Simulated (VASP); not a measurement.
# AlBiH2 in VASP: a series of runs

Runs on AlBiH2. Level: PBE+D3(BJ). Tasks: single point.

All numbers are computed with VASP 6.6.1; they aren't measurements. Logs are shortened: lines on timing, memory, paths and dates and some standing lists are left out, and cuts for length are marked.

## (1) The cell of the first run

The cell holds a slab with vacuum, 8 atoms: a = 4.571 Å, b = 4.571 Å, c = 25.892 Å, α = 90.00°, β = 90.00°, γ = 120.00°.

The cell was built by a generator and needn't be a form met in nature.

## (2) Single point, PBE+D3(BJ) (upper layer slid by (2/9, 6/9) of the cell)

INCAR

```
SYSTEM = AlBiH2
  PREC = Accurate
  ENCUT = 520
  EDIFF = 1E-6
  ISMEAR = 0
  SIGMA = 0.05
  LREAL = .False.
  LASPH = .True.
  NELM = 60
  ALGO = Fast
  ISIF = 2
  LWAVE = .False.
  LCHARG = .True.
  LDIPOL = .True.
  IDIPOL = 3
  DIPOL = 0.5 0.5 0.383
  GGA = PE
  IVDW = 12
  LELF = .True.
  LVHAR = .True.
  LVACPOTAV = .True.
  NBANDS = 30
```

KPOINTS

```
Automatic mesh
0
Gamma
  6 6 1
  0 0 0
```

POSCAR

```
AlBiH2
1.0
    4.5707521022      0.0000000000      0.0000000000
   -2.2853760511      3.9583874349      0.0000000000
    0.0000000000      0.0000000000     25.8921327626
Al Bi H
2 2 4
Direct
    0.3333333333      0.6666666667      0.2742645723
    0.2222222222      1.6666666667      0.5270852434
    0.6666666667      0.3333333333      0.2428310938
    0.5555555556      1.3333333333      0.4956517649
    0.3333333333      0.6666666667      0.3358574769
    0.6666666667      0.3333333333      0.1737979656
    0.2222222222      1.6666666667      0.5886781480
    0.5555555556      1.3333333333      0.4266186367
```

Potentials or basis: VASP PAW PBE potentials, release 64 (Al, Bi_d, H).

Run with:

```sh
cat potpaw_PBE.64/Al/POTCAR potpaw_PBE.64/Bi_d/POTCAR potpaw_PBE.64/H/POTCAR > POTCAR
mpirun -np 1 vasp_std > vasp.out
```

OUTCAR:

```text
SYSTEM = AlBiH2
   PREC = Accurate
   ENCUT = 520
   EDIFF = 1E-6
   ISMEAR = 0
   LREAL = .False.
   LASPH = .True.
   NELM = 60
   ISIF = 2
   GGA = PE
   IVDW = 12
 IVDW          = 12

 ion  position               nearest neighbor table
   1  0.333  0.667  0.274-   5 1.59   3 2.76   3 2.76   3 2.76
   2  0.222  0.667  0.527-   7 1.59   4 2.76   4 2.76   4 2.76
   3  0.667  0.333  0.243-   6 1.79   1 2.76   1 2.76   1 2.76
   4  0.556  0.333  0.496-   8 1.79   2 2.76   2 2.76   2 2.76
   5  0.333  0.667  0.336-   1 1.59
   6  0.667  0.333  0.174-   3 1.79
   7  0.222  0.667  0.589-   2 1.59
   8  0.556  0.333  0.427-   4 1.79

  LATTYP: Found a hexagonal cell.
 ALAT       =     4.5707521022
 C/A-ratio  =     5.6647422970

  Lattice vectors:

 A1 = (   4.5707521022,   0.0000000000,   0.0000000000)
 A2 = (  -2.2853760511,   3.9583874349,   0.0000000000)
 A3 = (   0.0000000000,   0.0000000000,  25.8921327626)

Analysis of symmetry for initial positions (statically):
=====================================================================
 Subroutine PRICEL returns:
 Original cell was already a primitive cell.

 Routine SETGRP: Setting up the symmetry group for a
 hexagonal supercell.

 Subroutine GETGRP returns: Found  1 space group operations
 (whereof  1 operations were pure point group operations)
 out of a pool of 24 trial point group operations.

The static configuration has the point symmetry C_1 .

Analysis of symmetry for dynamics (positions and initial velocities):
=====================================================================
 Subroutine PRICEL returns:
 Original cell was already a primitive cell.

 Routine SETGRP: Setting up the symmetry group for a
 hexagonal supercell.

 Subroutine GETGRP returns: Found  1 space group operations
 (whereof  1 operations were pure point group operations)
 out of a pool of 24 trial point group operations.

The dynamic configuration has the point symmetry C_1 .

 Subroutine INISYM returns: Found  1 space group operations
 (whereof  1 operations are pure point group operations),
 and found     1 'primitive' translations

----------------------------------------------------------------------------------------

                                     Primitive cell

  volume of cell :     468.4614

  direct lattice vectors                    reciprocal lattice vectors
     4.570752102  0.000000000  0.000000000     0.218782375  0.126314063  0.000000000
    -2.285376051  3.958387435  0.000000000     0.000000000  0.252628126  0.000000000
     0.000000000  0.000000000 25.892132763     0.000000000  0.000000000  0.038621770

  length of vectors
     4.570752102  4.570752102 25.892132763     0.252628126  0.252628126  0.038621770

  position of ions in fractional coordinates (direct lattice)
     0.333333333  0.666666667  0.274264572
     0.222222222  0.666666667  0.527085243
     0.666666667  0.333333333  0.242831094
     0.555555556  0.333333333  0.495651765
     0.333333333  0.666666667  0.335857477
     0.666666667  0.333333333  0.173797966
     0.222222222  0.666666667  0.588678148
     0.555555556  0.333333333  0.426618637

  ion indices of the primitive-cell ions
   primitive index   ion index
                 1           1
                 2           2
                 3           3
                 4           4
                 5           5
                 6           6
                 7           7
                 8           8

----------------------------------------------------------------------------------------

 KPOINTS: Automatic mesh

Automatic generation of k-mesh.
 Grid dimensions read from file:
 generate k-points for:    6    6    1

 Generating k-lattice:

  Cartesian coordinates                     Fractional coordinates (reciprocal lattice)
     0.036463729  0.021052344  0.000000000     0.166666667  0.000000000  0.000000000
     0.000000000  0.042104688  0.000000000     0.000000000  0.166666667  0.000000000
     0.000000000  0.000000000  0.038621770     0.000000000  0.000000000  1.000000000

  Length of vectors
     0.042104688  0.042104688  0.038621770

  Shift w.r.t. Gamma in fractional coordinates (k-lattice)
     0.000000000  0.000000000  0.000000000

 Subroutine IBZKPT returns following result:
 ===========================================

 Found     20 irreducible k-points:

 Following reciprocal coordinates:
            Coordinates               Weight
  0.000000  0.000000  0.000000      1.000000
  0.166667 -0.000000  0.000000      2.000000
  0.000000  0.166667  0.000000      2.000000
 -0.166667  0.166667  0.000000      2.000000
  0.333333 -0.000000  0.000000      2.000000
  0.000000  0.333333  0.000000      2.000000
[... 12 lines left out ...]
  0.500000 -0.166667  0.000000      2.000000
  0.333333  0.333333  0.000000      2.000000
   k-points           NKPTS =     20   k-points in BZ     NKDIM =     20   number of bands    NBANDS=     30
   number of dos      NEDOS =    301   number of ions     NIONS =      8
   total plane-waves  NPLWV = 254016
   dimension x,y,z NGX =    36 NGY =   36 NGZ =  196
   dimension x,y,z NGXF=    72 NGYF=   72 NGZF=  392
   ions per type =               2   2   4
   NGX,Y,Z   is equivalent  to a cutoff of  13.09, 13.09, 12.58 a.u.
   NGXF,Y,Z  is equivalent  to a cutoff of  26.19, 26.19, 25.17 a.u.
 SYSTEM =  AlBiH2
   PREC   = accura    normal or accurate (medium, high low for compatibility)
   ISTART =      0    job   : 0-new  1-cont  2-samecut
   ICHARG =      2    charge: 1-file 2-atom 10-const
   ISPIN  =      1    spin polarized calculation?
   LNONCOLLINEAR =      F non collinear calculations
   LSORBIT =      F    spin-orbit coupling
   LASPH  =      T    aspherical Exc in radial PAW
   ENCUT  =  520.0 eV  38.22 Ry    6.18 a.u.   8.50  8.50 48.14*2*pi/ulx,y,z
   NELM   =     60;   NELMIN=  2; NELMDL= -5     # of ELM steps
   EDIFF  = 0.1E-05   stopping-criterion for ELM
   LREAL  =      F    real-space projection
   EDIFFG = 0.1E-04   stopping-criterion for IOM
   NSW    =      0    number of steps for IOM
   IBRION =     -1    ionic relax: 0-MD 1-quasi-New 2-CG
   NFREE  =      0    steps in history (QN), initial steepest desc. (CG)
   ISIF   =      2    stress and relaxation
   ISYM   =      2    0-nonsym 1-usesym 2-fastsym
   POTIM  = 0.5000    time-step for ionic-motion
   TEBEG  =    0.0;   TEEND  =   0.0 temperature during run
   PSTRESS=    0.0 pullay stress
   NELECT =      40.0000    total number of electrons
   NUPDOWN=      -1.0000    fix difference up-down
   EMIN   =  10.00;   EMAX   =-10.00  energy-range for DOS
   EFERMI =   0.00;   METHOD = LEGACY
   ISMEAR =     0;   SIGMA  =   0.05  broadening in eV -4-tet -1-fermi 0-gaus
   EFERMI_NEDOS =   21; number of points for ismear=-14 and -15
   IALGO  =     68    algorithm
   IMIX   =      4    mixing-type and parameters
     AMIX     =   0.40;   BMIX     =  1.00
     AMIX_MAG =   1.60;   BMIX_MAG =  1.00
  volume/ion in A,a.u.               =      58.56       395.17
  Fermi-wavevector in a.u.,A,eV,Ry     =   0.720892  1.362288  7.070748  0.519685
  Thomas-Fermi vector in A             =   1.810460
   LORBIT       =      0    0 simple, 1 ext, 2 COOP (PROOUT), +10 PAW based schemes
   GGA     = PE    functional components
   LHFCALC =     F    Hartree Fock is set to
   AEXX    =    0.0000 exact exchange contribution
   IVDW    =    12    specifies the selected vdW correction
   LEPSILON=     F    determine dielectric tensor
   LRPA    =     F    only Hartree local field effects (RPA)
 non-spin polarized calculation
 RMM-DIIS sequential band-by-band and
 Gauss-broadening in eV      SIGMA  =   0.05
  energy-cutoff  :      520.00
  volume of cell :      468.46
 maximum number of plane-waves:     12661
 NGX is ok and might be reduce to    36
   NGX = 17   NGY = 17   NGZ = 97

 dipolmoment           0.000000      0.000000     -0.000025 electrons x Angstroem

 number of electron      39.9999992 magnetization

 dipolmoment           0.000000      0.000000      0.147534 electrons x Angstroem

 Free energy of the ion-electron system (eV)
  ---------------------------------------------------
  ext. energy  EPLUGINS =         0.00000000
  ---------------------------------------------------
  free energy    TOTEN  =       -26.74224164 eV

  energy without entropy =      -26.74224164  energy(sigma->0) =      -26.74224164

 E-fermi :  -2.0280     XC(G=0):  -3.4520

 val. band max:       -2.2245264882   @ k =   0.0000   0.0000   0.0000
 cond. band min:      -1.8351370160   @ k =   0.0000   0.0000   0.0000
 fundamental gap:      0.3893894722
 Fermi energy:        -2.0279855245

 k-point     1 :       0.0000    0.0000    0.0000
  band No.  band energies     occupation
      1     -24.8547      2.00000
      2     -24.7649      2.00000
      3     -24.7649      2.00000
      4     -24.7284      2.00000
      5     -24.7284      2.00000
      6     -24.1278      2.00000
[... 22 lines left out ...]
     29       2.0234      0.00000
     30       2.9114      0.00000

 k-point     2 :       0.1667   -0.0000    0.0000
  band No.  band energies     occupation
      1     -24.8533      2.00000
      2     -24.7658      2.00000
      3     -24.7646      2.00000
      4     -24.7286      2.00000
      5     -24.7262      2.00000
      6     -24.1264      2.00000
[... 22 lines left out ...]
     29       2.5292      0.00000
     30       3.0760      0.00000

 k-point     3 :       0.0000    0.1667    0.0000
  band No.  band energies     occupation
      1     -24.8533      2.00000
      2     -24.7658      2.00000
      3     -24.7646      2.00000
      4     -24.7286      2.00000
      5     -24.7262      2.00000
      6     -24.1264      2.00000
[... 22 lines left out ...]
     29       2.5293      0.00000
     30       3.0520      0.00000

 k-point     4 :      -0.1667    0.1667    0.0000
  band No.  band energies     occupation
      1     -24.8533      2.00000
      2     -24.7659      2.00000
      3     -24.7646      2.00000
      4     -24.7286      2.00000
      5     -24.7262      2.00000
      6     -24.1264      2.00000
[... 22 lines left out ...]
     29       2.5294      0.00000
     30       3.0610      0.00000

 k-point     5 :       0.3333   -0.0000    0.0000
  band No.  band energies     occupation
      1     -24.8505      2.00000
      2     -24.7677      2.00000
      3     -24.7643      2.00000
      4     -24.7289      2.00000
      5     -24.7217      2.00000
      6     -24.1236      2.00000
[... 22 lines left out ...]
     29       3.6199      0.00000
     30       3.6265      0.00000
[... 394 lines left out ...]
     29       3.3373      0.00000
     30       4.0481      0.00000

 k-point    18 :       0.1667    0.3333    0.0000
  band No.  band energies     occupation
      1     -24.8490      2.00000
      2     -24.7680      2.00000
      3     -24.7647      2.00000
      4     -24.7276      2.00000
      5     -24.7209      2.00000
      6     -24.1221      2.00000
[... 22 lines left out ...]
     29       3.3359      0.00000
     30       3.9840      0.00000

 k-point    19 :       0.5000   -0.1667    0.0000
  band No.  band energies     occupation
      1     -24.8490      2.00000
      2     -24.7680      2.00000
      3     -24.7647      2.00000
      4     -24.7276      2.00000
      5     -24.7209      2.00000
      6     -24.1221      2.00000
[... 22 lines left out ...]
     29       3.3354      0.00000
     30       4.0258      0.00000

 k-point    20 :       0.3333    0.3333    0.0000
  band No.  band energies     occupation
      1     -24.8482      2.00000
      2     -24.7677      2.00000
      3     -24.7654      2.00000
      4     -24.7248      2.00000
      5     -24.7227      2.00000
      6     -24.1213      2.00000
[... 22 lines left out ...]
     29       3.5190      0.00000
     30       3.6134      0.00000

------------------------ aborting loop because EDIFF is reached ----------------------------------------

 Edisp (eV)   -0.76370

 E8    (eV) :    -0.3426

  FORCE on cell =-STRESS in cart. coord.  units (eV):
  Direction    XX          YY          ZZ          XY          YZ          ZX
  --------------------------------------------------------------------------------------
  -------------------------------------------------------------------------------------
  Total      -0.19059    -0.19093    -0.44249     0.00060    -0.00201     0.00580
  in kB      -0.65184    -0.65299    -1.51336     0.00205    -0.00689     0.01983
  external pressure =       -0.94 kB  Pullay stress =        0.00 kB

 VOLUME and BASIS-vectors are now :
 -----------------------------------------------------------------------------
  energy-cutoff  :      520.00
  volume of cell :      468.46
      direct lattice vectors                 reciprocal lattice vectors
     4.570752102  0.000000000  0.000000000     0.218782375  0.126314063  0.000000000
    -2.285376051  3.958387435  0.000000000     0.000000000  0.252628126  0.000000000
     0.000000000  0.000000000 25.892132763     0.000000000  0.000000000  0.038621770

 POSITION                                       TOTAL-FORCE (eV/Angst)
 -----------------------------------------------------------------------------------
     -0.00000      2.63892      7.10129        -0.000540      0.000242      0.011255
     -0.50786      2.63892     13.64736         0.000354      0.000218     -0.018225
      2.28538      1.31946      6.28741        -0.000102     -0.000098      0.021411
      1.77751      1.31946     12.83348         0.001226     -0.000668     -0.030507
     -0.00000      2.63892      8.69607         0.000399     -0.000132      0.016069
      2.28538      1.31946      4.50000        -0.000120      0.000086      0.009913
     -0.50786      2.63892     15.24213         0.000127     -0.000171     -0.002115
      1.77751      1.31946     11.04607        -0.001344      0.000522     -0.007801
 -----------------------------------------------------------------------------------
    total drift:                                0.000024     -0.000043      0.000781

  FREE ENERGIE OF THE ION-ELECTRON SYSTEM (eV)
  ---------------------------------------------------
  free  energy   TOTEN  =       -27.5059381632 eV

  energy  without entropy=      -27.5059381626  energy(sigma->0) =      -27.50593816

 vacuum level on the upper side and lower side of the slab         3.491         2.015
```

Wall time 5.8 min (1 thread of AMD EPYC 9R45 (Zen 5), shared host); peak memory 0.7 GiB.

What came out:

* Free energy: -27.5059 eV
* Largest force: 0.031 eV/Å
* Band gap on the k mesh: 0.39 eV, direct
* Dispersion energy per atom: -0.095 eV
* Ionisation potential of the upper face: 5.72 eV

Forces in eV/Å, atoms in the order of the input:
```
Al  -0.001  0.000  0.011
Al   0.000  0.000 -0.018
Bi   0.000  0.000  0.021
Bi   0.001 -0.001 -0.031
H    0.000  0.000  0.016
H    0.000  0.000  0.010
H    0.000  0.000 -0.002
H   -0.001  0.001 -0.008
```

Caveat: spin-orbit coupling is left out, which as a rule narrows the gap of such compounds by several tenths of an eV.

## (3) Single point, PBE+D3(BJ) (upper layer slid by (1/9, 2/9) of the cell)

INCAR

```
  ALGO = Fast
  DIPOL = 0.5 0.5 0.383
  EDIFF = 1E-7
  ENCUT = 520
  GGA = PE
  IDIPOL = 3
  ISIF = 2
  ISMEAR = 0
  IVDW = 12
  LASPH = T
  LCHARG = T
  LDIPOL = T
  LELF = T
  LREAL = F
  LVACPOTAV = T
  LVHAR = T
  LWAVE = F
  NBANDS = 30
  NELM = 100
  PREC = Accurate
  SIGMA = 0.05
```

KPOINTS

```
k-points
0
Gamma
  6 6 1
```

POSCAR

```
AlBiH2
1.0
    4.5707521022      0.0000000000      0.0000000000
   -2.2853760511      3.9583874349      0.0000000000
    0.0000000000      0.0000000000     25.8921327626
Al Bi H
2 2 4
Direct
    0.3333333333      0.6666666667      0.2742645723
    0.1111111111      1.2222222222      0.5270852434
    0.6666666667      0.3333333333      0.2428310938
    0.4444444444      0.8888888889      0.4956517649
    0.3333333333      0.6666666667      0.3358574769
    0.6666666667      0.3333333333      0.1737979656
    0.1111111111      1.2222222222      0.5886781480
    0.4444444444      0.8888888889      0.4266186367
```

Potentials or basis: VASP PAW PBE potentials, release 64 (Al, Bi_d, H).

Run with:

```sh
cat potpaw_PBE.64/Al/POTCAR potpaw_PBE.64/Bi_d/POTCAR potpaw_PBE.64/H/POTCAR > POTCAR
mpirun -np 1 vasp_std > vasp.out
```

It took 4.6 min on 1 thread of AMD EPYC 9R45 (Zen 5), shared host; peak memory 0.59 GiB.

Results (log left out):

* Free energy: -27.5052 eV
* Largest force: 0.020 eV/Å
* Band gap on the k mesh: 0.32 eV, direct
* Dispersion energy per atom: -0.096 eV
* Ionisation potential of the upper face: 5.72 eV

Forces in eV/Å, atoms in the order of the input:
```
Al   0.000 -0.003 -0.004
Al   0.000 -0.001 -0.008
Bi   0.000  0.000  0.020
Bi   0.000  0.006 -0.019
H    0.000  0.002  0.019
H    0.000 -0.001  0.009
H    0.000  0.001 -0.003
H    0.000 -0.006 -0.013
```

Levels at points of the mesh, in eV from the valence-band top:
```csv
k point,band 16,band 17,band 18,band 19,band 20,band 21,band 22,band 23,band 24,band 25
"(0.00, 0.00, 0.00)",-2.08,-0.80,-0.80,0.00,0.00,0.32,1.12,2.65,3.26,3.26
"(0.50, 0.00, 0.00)",-3.23,-2.65,-1.92,-1.85,-1.05,1.24,2.05,2.66,3.35,3.81
"(0.00, 0.50, 0.00)",-3.22,-2.67,-1.92,-1.85,-1.05,1.24,2.06,2.64,3.42,3.70
```

Caveat: spin-orbit coupling is left out, which as a rule narrows the gap of such compounds by several tenths of an eV.
